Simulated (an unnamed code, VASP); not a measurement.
**LaScH6: VASP beside the unnamed code**

Aim: how closely do two programs agree when they are given the same cell, functional and k mesh? The cell is generated by rule, not measured, and may not be a known phase. The cell is taken from a series of runs on this material, whose earlier steps may have relaxed, scaled, displaced or heated it; both programs get it as it stands.

Program: the unnamed code. Level of theory: plane waves, with VASP 6.6.1 beside it; relaxation of cell and atoms at PBEsol. Results are calculated unless marked as measured.

The structure was built from a prototype and need not be the compound's stable phase.

## Step 1: Set-up

Symmetry: Pm-3, No. 200, cubic system. The conventional cell has a = 4.122 Å, b = 4.122 Å, c = 4.122 Å, α = 90.00°, β = 90.00°, γ = 90.00°. Nearest to La lie 12 H at 2.34 Å. Nearest to Sc lie 12 H at 2.27 Å. H has 2 H at 1.90 to 2.23 Å and 2 Sc at 2.27 Å and 2 La at 2.34 Å nearest. Farther neighbours are not listed.

## Step 2: VASP: relaxation of cell and atoms, PBEsol

The relaxed volume is the usual yardstick between codes: its relative difference is about their pressure difference at one cell divided by the bulk modulus.

Lines of VASP's logs that name or quote its potential files are left out.

INCAR

```
SYSTEM = LaScH6
PREC = Accurate
ENCUT = 500
EDIFF = 1E-07
NELM = 200
ISMEAR = 0
SIGMA = 0.01
LREAL = .FALSE.
ALGO = Normal
GGA = PS
NBANDS = 22
LASPH = .TRUE.
LORBIT = 11
LWAVE = .FALSE.
LCHARG = .FALSE.
ISIF = 3
IBRION = 2
NSW = 80
EDIFFG = -0.005
GGA_COMPAT = .FALSE.
NELMIN = 4
EFERMI = MIDGAP
LMAXMIX = 6
KPAR = 4
```

POSCAR

```
LaScH6
1.0
    4.1224420000      0.0000000000      0.0000000000
    0.0000000000      4.1224420000      0.0000000000
    0.0000000000      0.0000000000      4.1224420000
La Sc H
1 1 6
Direct
    0.5000000000      0.5000000000      0.5000000000
    0.0000000000      0.0000000000      0.0000000000
    0.5000000000      0.7701085910      0.0000000000
    0.0000000000      0.5000000000      0.2298914090
    0.7701085910      0.0000000000      0.5000000000
    0.5000000000      0.2298914090      0.0000000000
    0.0000000000      0.5000000000      0.7701085910
    0.2298914090      0.0000000000      0.5000000000
```

KPOINTS

```
Automatic mesh
0
Gamma
8 8 8
0 0 0
```

PAW data sets: La, Sc_sv and H (PBE family, release 64).

On the command line:

```bash
> mpirun -np 4 vasp_std
```

Numbers of over 12 decimals in the logs are rounded to 6 here.

Output:

```text
[banner, memory and clock lines left out]
running    4 mpi-ranks, on    1 nodes
 distrk:  each k-point on    1 cores,    4 groups
 distr:  one band on    1 cores,    1 groups

 POSCAR found type information on POSCAR LaScH
 POSCAR found :  3 types and       8 ions
|                                                                             |
|               ----> ADVICE to this user running VASP <----                  |
|                                                                             |
|     You enforced a specific xc type in the INCAR file but a different       |
|     [... a line on the potential file left out ...]
|     I HOPE YOU KNOW WHAT YOU ARE DOING!                                     |
|                                                                             |

 LDA part: xc-table for (Slater+PW92), standard interpolation
 POSCAR, INCAR and KPOINTS ok, starting setup
 FFT: planning ... GRIDC
 FFT: planning ... GRID_SOFT
 FFT: planning ... GRID
 WAVECAR not read
 entering main loop
       N       E                     dE             d eps       ncg     rms          rms(c)
DAV:   1     0.269205126883E+03    0.26921E+03   -0.10690E+04  2012   0.160E+03
DAV:   2     0.283950012813E+01   -0.26637E+03   -0.24676E+03  2480   0.394E+02
DAV:   3    -0.376510933396E+02   -0.40491E+02   -0.37574E+02  3130   0.158E+02
DAV:   4    -0.399809101047E+02   -0.23298E+01   -0.23246E+01  3608   0.341E+01
DAV:   5    -0.401222474140E+02   -0.14134E+00   -0.14129E+00  3060   0.643E+00    0.111E+01
DAV:   6    -0.358910061954E+02    0.42312E+01   -0.91632E+00  3240   0.240E+01    0.431E+00
DAV:   7    -0.355324543010E+02    0.35855E+00   -0.27232E+00  3640   0.124E+01    0.198E+00
DAV:   8    -0.357024957708E+02   -0.17004E+00   -0.26584E+00  3236   0.163E+01    0.260E+00
DAV:   9    -0.355032592998E+02    0.19924E+00   -0.32040E-01  3314   0.625E+00    0.103E+00
DAV:  10    -0.354760697972E+02    0.27190E-01   -0.11509E-01  3264   0.281E+00    0.183E-01
DAV:  11    -0.354766551373E+02   -0.58534E-03   -0.64785E-03  3912   0.787E-01    0.104E-01
DAV:  12    -0.354764740646E+02    0.18107E-03   -0.53451E-04  3254   0.243E-01    0.360E-02
DAV:  13    -0.354764869773E+02   -0.12913E-04   -0.22350E-04  3578   0.104E-01    0.232E-02
DAV:  14    -0.354764960712E+02   -0.90939E-05   -0.12481E-04  3864   0.921E-02    0.183E-02
DAV:  15    -0.354764909466E+02    0.51246E-05   -0.22699E-05  3426   0.381E-02    0.631E-03
DAV:  16    -0.354764899241E+02    0.10225E-05   -0.86761E-06  3816   0.271E-02    0.135E-03
DAV:  17    -0.354764899209E+02    0.31914E-08   -0.41931E-07  3004   0.413E-03
   1 F= -.35476490E+02 E0= -.35476490E+02  d E =-.354765E+02
 curvature:   0.00 expect dE= 0.000E+00 dE for cont linesearch  0.000E+00
 trial: gam= 0.00000 g(F)=  0.122E-04 g(S)=  0.439E-04 ort = 0.000E+00 (trialstep = 0.100E+01)
 search vector abs. value=  0.561E-04
 bond charge predicted
       N       E                     dE             d eps       ncg     rms          rms(c)
DAV:   1    -0.354766613456E+02   -0.17142E-03   -0.42093E-03  2664   0.689E-01    0.765E-02
DAV:   2    -0.354765478829E+02    0.11346E-03   -0.54204E-04  3340   0.278E-01    0.234E-02
DAV:   3    -0.354765314898E+02    0.16393E-04   -0.58382E-05  3028   0.646E-02    0.119E-02
DAV:   4    -0.354765290092E+02    0.24806E-05   -0.13150E-05  3606   0.325E-02    0.439E-03
DAV:   5    -0.354765295349E+02   -0.52566E-06   -0.19536E-06  3550   0.123E-02    0.192E-03
DAV:   6    -0.354765298303E+02   -0.29539E-06   -0.21463E-07  2592   0.388E-03    0.658E-04
DAV:   7    -0.354765299014E+02   -0.71085E-07   -0.65821E-08  1850   0.297E-03
   2 F= -.35476530E+02 E0= -.35476530E+02  d E =-.399804E-04
 trial-energy change:   -0.000040  1 .order   -0.000039   -0.000056   -0.000021
 step:   1.4425(harm=  1.5983)  dis= 0.00045  next Energy=   -35.476535 (dE=-0.448E-04)
 reached required accuracy - stopping structural energy minimisation
```

OUTCAR, selected parts (step 2):

```text
ion  position               nearest neighbor table
   1  0.500  0.500  0.500-
   2  0.000  0.000  0.000-
   3  0.500  0.770  0.000-
   4  0.000  0.500  0.230-
   5  0.770  0.000  0.500-
   6  0.500  0.230  0.000-
   7  0.000  0.500  0.770-
   8  0.230  0.000  0.500-

  LATTYP: Found a simple cubic cell.
 ALAT       =     4.1224420000

 Subroutine GETGRP returns: Found 24 space group operations
 (whereof 24 operations were pure point group operations)

The static configuration has the point symmetry T_h .

 Found     45 irreducible k-points:

   k-points           NKPTS =     45   k-points in BZ     NKDIM =     45   number of bands    NBANDS=     22

   dimension x,y,z NGX =    30 NGY =   30 NGZ =   30
   dimension x,y,z NGXF=    60 NGYF=   60 NGZF=   60

   ENCUT  =  500.0 eV  36.75 Ry    6.06 a.u.   7.52  7.52  7.52*2*pi/ulx,y,z

   NELECT =      28.0000    total number of electrons

 k-points in reciprocal lattice and weights: Automatic mesh
   0.00000000  0.00000000  0.00000000       0.002
   0.12500000  0.00000000  0.00000000       0.012
   0.25000000  0.00000000  0.00000000       0.012
   0.37500000  0.00000000  0.00000000       0.012
   0.50000000  0.00000000  0.00000000       0.006
   0.12500000  0.12500000  0.00000000       0.023
   0.25000000  0.12500000  0.00000000       0.023
  -0.12500000  0.25000000  0.00000000       0.023
   0.37500000  0.12500000  0.00000000       0.023
[...]
0.50000000  0.50000000  0.37500000       0.012
   0.50000000  0.50000000  0.50000000       0.002

 average (electrostatic) potential at core
       1 -96.8971       2 -45.9295       3 -29.7775       4 -29.7775       5 -29.7775
       6 -29.7775       7 -29.7775       8 -29.7775

 E-fermi :   5.3771

 k-point     1 :       0.0000    0.0000    0.0000
  band No.  band energies     occupation
    ...
     10       0.4498      2.00000
     11       0.4498      2.00000
     12       5.3119      2.00000
     13       5.3119      2.00000
     14       5.3119      2.00000
     15       6.6329      0.00000
     16       6.6329      0.00000
     17       6.6329      0.00000
     18       7.7639      0.00000
     19       7.7639      0.00000
    ...

 k-point     2 :       0.1250    0.0000    0.0000
  band No.  band energies     occupation
    ...
     10       0.5363      2.00000
     11       0.5772      2.00000
     12       4.8866      2.00000
     13       4.9409      2.00000
     14       5.0387      2.00000
     15       6.6762      0.00000
     16       6.7158      0.00000
     17       6.8941      0.00000
     18       7.6459      0.00000
     19       7.8708      0.00000
    ...

 k-point     3 :       0.2500    0.0000    0.0000
  band No.  band energies     occupation
    ...
     10       0.6821      2.00000
     11       0.9250      2.00000
     12       4.0006      2.00000
     13       4.3078      2.00000
     14       4.6109      2.00000
     15       6.6788      0.00000
     16       6.7876      0.00000
     17       7.1353      0.00000
     18       7.3323      0.00000
     19       8.1533      0.00000
    ...

  Total       -0.0140873     -0.0140873     -0.0140873      0.0000000      0.0000000     -0.0000000
  in kB       -0.3224496     -0.3224496     -0.3224496      0.0000000      0.0000000     -0.0000000
  external PRESSURE =      -0.3224496 kB  Pullay stress =       0.0000000 kB

  energy-cutoff  :      500.00
  volume of cell :       70.00
      direct lattice vectors                 reciprocal lattice vectors
     4.121217231 -0.000000000  0.000000000     0.242646758  0.000000000 -0.000000000
    -0.000000000  4.121217231 -0.000000000     0.000000000  0.242646758 -0.000000000
     0.000000000  0.000000000  4.121217231    -0.000000000  0.000000000  0.242646758

 POSITION                                       TOTAL-FORCE (eV/Angst)
 -----------------------------------------------------------------------------------
      2.06061      2.06061      2.06061         0.000000      0.000000      0.000000
     -0.00000      0.00000      0.00000         0.000000      0.000000      0.000000
      2.06061      3.17347      0.00000         0.000000     -0.004496      0.000000
     -0.00000      2.06061      0.94775         0.000000      0.000000      0.004496
      3.17347     -0.00000      2.06061        -0.004496      0.000000     -0.000000
      2.06061      0.94775      0.00000        -0.000000      0.004496     -0.000000
      4.12122      2.06061      3.17347        -0.000000     -0.000000     -0.004496
      0.94775     -0.00000      2.06061         0.004496     -0.000000      0.000000
 -----------------------------------------------------------------------------------
    total drift:                                0.000000      0.000000     -0.000000

  FREE ENERGIE OF THE ION-ELECTRON SYSTEM (eV)
  ---------------------------------------------------
  free  energy   TOTEN  =       -35.4765299014 eV

  energy  without entropy=      -35.4765299014  energy(sigma->0) =      -35.47652990

 reached required accuracy - stopping structural energy minimisation

 total charge
# of ion       s       p       d       f       tot
--------------------------------------------------
    1        2.041   5.664   0.803   0.187   8.695
    2        2.156   6.120   0.975   0.000   9.251
    3        0.524   0.006   0.000   0.000   0.530
    4        0.524   0.006   0.000   0.000   0.530
    5        0.524   0.006   0.000   0.000   0.530
    6        0.524   0.006   0.000   0.000   0.530
    7        0.524   0.006   0.000   0.000   0.530
    8        0.524   0.006   0.000   0.000   0.530
--------------------------------------------------
tot          7.344  11.817   1.778   0.187  21.126

[... 3 further parts left out ...]
```

The run keeps the 24 symmetry operations of its start, so it cannot find a distortion of lower symmetry.

## Step 3: unnamed code: relaxation of cell and atoms, PBEsol

The unnamed code runs on its default PAW (the set named soft_2) files.

The same cell, functional and mesh now go to the unnamed code, which takes its cutoff from its data sets.

input.yaml

```yaml
crystal:
  lattice:
    - [4.1224423952, 0.0, 0.0]
    - [0.0, 4.1224423952, 0.0]
    - [0.0, 0.0, 4.1224423952]
  atoms:
    - { symbol: La, position: [0.5, 0.5, 0.5] }
    - { symbol: Sc, position: [0.0, 0.0, 0.0] }
    - { symbol: H, position: [0.5, 0.7701085527, 0.0] }
    - { symbol: H, position: [0.0, 0.5, 0.2298914473] }
    - { symbol: H, position: [0.7701085527, 0.0, 0.5] }
    - { symbol: H, position: [0.5, 0.2298914473, 0.0] }
    - { symbol: H, position: [0.0, 0.5, 0.7701085527] }
    - { symbol: H, position: [0.2298914473, 0.0, 0.5] }
kpoints:
  mp_grid: { grid: [8, 8, 8] }
hamiltonian:
  xc: pbesol
scf:
  occupations: { method: fixed }
output:
  forces: true
  stress: true
  eigenvalues: true
relax:
  adjacent_minimum: "off"
  f_tol: 0.001
  max_steps: 60
  cell: { stress_tol: 0.01 }
```

On the command line:

```bash
> dft run input.yaml --threads 8 --pin off --max-ram 14336MiB --backend cpu --events-out ev --progress --plain --runs-dir out
```

Output:

```text
Engine: dft, x86_64-unknown-linux-gnu
Pseudopotentials: kind: paw
Pseudopotential: La, paw, valence charge 11, recommended cutoff 420 eV (normal), La.paw
Pseudopotential: Sc, paw, valence charge 11, recommended cutoff 420 eV (normal), Sc.paw
Pseudopotential: H, paw, valence charge 1, recommended cutoff 420 eV (normal), H.paw
Functional definition: PBEsol
  exchange = pbesol_x
  correlation = pbesol_c
Crystal: 8 atoms, lattice volume = 70.059 Å³
Basis set: ecut = 420 eV, 1357 PW (Γ), exchange–correlation on 60×60×60 points (8 copies of the dense FFT grid, shifted against one another)
Bands: 22, of which v1, the nominal top of the filled ones, is band 14 counted from 1 (13 counted from 0)
Symmetry: 24 space group operations
Space group: Pm-3 (ITA 200), of the structure as read, at distance tolerance 4.1e-5 Å
k-points: 45 of 512
Non-local potential: La, projectors of the file, l = 0: 3, l = 1: 2, l = 2: 2, l = 3: 3
Non-local potential: Sc, projectors of the file, l = 0: 3, l = 1: 2, l = 2: 3, l = 3: 1
Non-local potential: H, projectors of the file, l = 0: 2, l = 1: 1
PAW form: soft (Blöchl's): semilocal exchange-correlation on the pseudo side does not see the compensation charge
PAW frozen core: La, regenerated for the run's functional, and the local potential with it (the file was generated under x = pbe(κ = 0.804, μ = 0.219515), c = pbe(β = 0.066725))
PAW frozen core: Sc, regenerated for the run's functional, and the local potential with it (the file was generated under x = pbe(κ = 0.804, μ = 0.219515), c = pbe(β = 0.066725))
PAW one-centre angular grid: La, 590 points (default); XC on 64 Gauss nodes
PAW one-centre angular grid: Sc, 590 points (default); XC on 64 Gauss nodes
PAW one-centre angular grid: H, 110 points (default); XC on 64 Gauss nodes
Initial density: superposition of atomic densities (neutral atoms: chi_scale 0, normalization atom), corrected by the library's trained network
Initial wavefunctions: pseudopotential atomic-orbital guess
Functional: x = pbesol(κ = 0.804, μ = 0.123457), c = pbesol(β = 0.046)
SCF iter   1: F=—  HF=-8370.291587 eV  |F-HF|=—  |Δ(HF+E_count)|=         —  Δρ=6.25e-3  dr2=2.57e-2  ethr=1.77e-3  ⟨swp⟩=3.5  Hψ=3765  notcnv=0  defer=190
preconditioner: auto → Resta (q_TF=auto, 2.342 Å⁻¹)  ε∞=4.6  [insulator: Δε(μ)=0.165 eV  Ē_g=9.969 eV  n_scr=18 (ndim 8)  ℏωp=18.8 eV  f_vac=0.000  ε∞_Penn≈4.6]
SCF iter   2: F=—  HF=-8370.285650 eV  |F-HF|=—  |Δ(HF+E_count)|=   5.94e-3  Δρ=2.97e-3  dr2=3.43e-3  ethr=9.16e-5  ⟨swp⟩=2.3  Hψ=2046  notcnv=0  defer=263
SCF iter   3: F=—  HF=-8370.285135 eV  |F-HF|=—  |Δ(HF+E_count)|=   5.15e-4  Δρ=9.41e-4  dr2=4.16e-4  ethr=1.22e-5  ⟨swp⟩=2.0  Hψ=1070  notcnv=0  defer=268
SCF iter   4: F=—  HF=-8370.285074 eV  |F-HF|=—  |Δ(HF+E_count)|=   6.15e-5  Δρ=1.34e-4  dr2=8.52e-6  ethr=1.49e-6  ⟨swp⟩=2.4  Hψ=1518  notcnv=0  defer=267
SCF iter   5: F=—  HF=-8370.285068 eV  |F-HF|=—  |Δ(HF+E_count)|=   5.18e-6  Δρ=3.45e-5  dr2=4.40e-7  ethr=3.04e-8  ⟨swp⟩=2.6  Hψ=1420  notcnv=0  defer=167
SCF iter   6: F=-8370.285069 eV  HF=-8370.285069 eV  |F-HF|=8.93e-9  |Δ(HF+E_count)|=   3.01e-7  Δρ=4.65e-6  dr2=1.39e-8  ethr=3.57e-10  ⟨swp⟩=10.5  Hψ=5389  notcnv=0
SCF 1 converged in 6 iterations: F = -8370.285069 eV  dr2 = 1.39e-8
  greatest PAW one-centre occupation: 0.998 electrons in one spin orbital (limit 2), on the Sc atom at site 1 (counted from 0), in its partial waves of l = 0
relax step   1: F+E_penalty+E_count = -8370.28506862 eV  Δ(F+E_penalty+E_count) = +0.000e0 eV  max|allowed force component| = 1.131e-3 eV/Å  Δτ_max = 0.0000 Å  P = +0.027 GPa  Ω = 70.059 Å³  (6 SCF iters, dr2 threshold 1.00e-7 eV, accepted)
[...]
relax step   2: F+E_penalty+E_count = -8370.28501462 eV  Δ(F+E_penalty+E_count) = +5.399e-5 eV  max|allowed force component| = 3.795e-4 eV/Å  Δτ_max = 0.0004 Å  P = -0.049 GPa  Ω = 70.119 Å³  energy of the carried Pulay correction = -5.095e-5 eV  (5 SCF iters, dr2 threshold 1.79e-9 eV, rejected (line search))
[...]
relax step   3: F+E_penalty+E_count = -8370.28505435 eV  Δ(F+E_penalty+E_count) = +1.426e-5 eV  max|allowed force component| = 5.666e-4 eV/Å  Δτ_max = 0.0004 Å  P = +0.004 GPa  Ω = 70.079 Å³  energy of the carried Pulay correction = -1.690e-5 eV  (6 SCF iters, accepted)
[...]
relax step   4: F+E_penalty+E_count = -8370.28505435 eV  Δ(F+E_penalty+E_count) = +1.819e-12 eV  max|allowed force component| = 5.666e-4 eV/Å  Δτ_max = 0.0000 Å  P = +0.004 GPa  Ω = 70.079 Å³  stress off target by 4.37e-3 GPa  SCF on the basis re-selected at this cell (its energy is not comparable with the rows above)  (4 SCF iters)
basis re-selected at this cell: Δ(F+E_penalty+E_count) = +1.819e-12 eV, ΔP = +0.000 GPa vs the last step (what re-selecting the basis moved, of the pressure what is left beyond the Pulay correction that the steps carried, after the strain that the cell walked since its last selection, with what the two solves' SCF thresholds leave and, on support functions, any second-order correction that the steps lacked; it is no  [...]
SCF converged after 4 iterations
Free energy (F): -8370.285054 eV
Harris-Foulkes:  -8370.285054 eV  (|F-HF|=3.64e-12)
Internal energy: -8370.285054 eV  (E = F + TS)
E sigma→0 (E₀):  -8370.285054 eV
Fermi energy:    9.137318 eV
--- Per-component energies (eV) ---
  E_band       = -205.530343
  E_kinetic    = 536.662231
  E_local      = -1162.444877  (includes V_loc(G=0)·N_el)
  E_nonlocal   = 186.585067
  E_hartree    = 383.040195
  E_xc         = -297.829773
  E_vxc        = -349.039270  (∫ρ·V_xc dr)
  E_paw        = -6262.832440  (= ΣΔE_a)
  E_vpaw       = -183.367468  (= ΣTr[D̂ρ^β])
  E_aug_tail   = -0.006436  (compensation charges beyond the density's cutoff)
  E_ewald      = -1753.757556
  E_core_change = 0.298534  (= ΣΔE_core)
  E_smearing   = -0.000000  (= −TS)
  E_closure    = 0.000000  (closes the sum)
  Σ components = -8370.285054   (vs F -8370.285054, Δ=0.00e0)
--- Forces (eV/Å), atoms counted from 1 ---
  atom   1  La     0.00000000     0.00000000     0.00000000
  atom   2  Sc     0.00000000     0.00000000    -0.00000000
  atom   3  H     -0.00000000     0.00056657     0.00000000
  atom   4  H      0.00000000     0.00000000    -0.00056657
  atom   5  H      0.00056657     0.00000000     0.00000000
  atom   6  H      0.00000000    -0.00056657     0.00000000
  atom   7  H      0.00000000     0.00000000     0.00056657
  atom   8  H     -0.00056657     0.00000000     0.00000000
  max |Σ_I F_I| component: 3.25e-19 eV/Å
--- Stress (GPa, compression-positive) ---
        0.004366       0.000000       0.000000
        0.000000       0.004366       0.000000
        0.000000       0.000000       0.004366
  P = ⅓ Tr σ = 0.0044 GPa (0.044 kbar)
--- Band table (eV; the first three rows and the last of 45) ---
  k-point 0: bands = [... 10 lower, 4.2932, 9.1373, 9.1373, 9.1373, 10.4717, 10.4717, 10.4717, 11.6023, ... 4 higher]
  k-point 1: bands = [... 10 lower, 4.4204, 8.7153, 8.7710, 8.8684, 10.5139, 10.5518, 10.7293, 11.4742, ... 4 higher]
  k-point 2: bands = [... 10 lower, 4.7678, 7.8336, 8.1422, 8.4448, 10.5133, 10.6223, 10.9700, 11.1548, ... 4 higher]
  k-point 44: bands = [... 10 lower, 4.5384, 7.3329, 7.3329, 7.3329, 10.9790, 11.4464, 11.4464, 12.3306, ... 4 higher]
--- Relaxed structure (3 steps of the walk, 2 accepted, 1 SCFs on fresh bases) ---
  F+E_penalty+E_count = -8370.28505435 eV   max|allowed force component| = 5.666e-4 eV/Å   (the final SCF, on the basis selected at the relaxed cell)
  cell:  # Å, volume = 70.0788 Å³
    - [4.122831, 0, 0.0]
    - [0, 4.122831, 0.0]
    - [0.0, 0.0, 4.122831]
  atoms:
    - { symbol: La, position: [0.5, 0.5, 0.5] }
    - { symbol: Sc, position: [0, 0, 0] }
    - { symbol: H, position: [0.5, 0.770010, 0.0] }
    - { symbol: H, position: [0, 0.5, 0.229990] }
    - { symbol: H, position: [0.770010, 0, 0.5] }
    - { symbol: H, position: [0.5, 0.229990, 0.0] }
    - { symbol: H, position: [0, 0.5, 0.770010] }
    - { symbol: H, position: [0.229990, 0, 0.5] }
```

Wall time 3.1 s (8 threads of Intel Xeon Platinum 8259CL at 2.50GHz (Skylake/Cascade Lake), shared host); peak memory 0.59 GiB.

## Step 4: Differences

Known differences besides the potentials themselves: fixed occupations in the unnamed code, narrow Gaussian smearing in VASP; the cutoff is 420 eV in the unnamed code and 500 eV in VASP; the unnamed code makes its cores anew for this functional, VASP keeps those of its PBE data sets; the unnamed code adds a Pulay correction to the stress that steers its cell, VASP none. Total energies have different zeros and are not compared.

Both answers:

| quantity | unnamed code | VASP | difference |
| --- | --- | --- | --- |
| volume (Å³) | 70.08 | 70.00 | +0.12 % |
| edge a after relaxation, in the typed setting (Å) | 4.123 | 4.121 | +0.04 % |

(Part 1 of 2 ends here.)

[Lines on the potential files, build, host, timing and source positions are cut from VASP's logs without a mark.]

[Logs are printed without paths, hosts, clocks, repeated set-up lines and the standing remarks that a program may print on its own settings, such as how far it seeks lower states.]

[Hosts, paths, dates, database ids (printed as entryN), source tags and the programs' standing remarks are cut or masked in the printed files.]
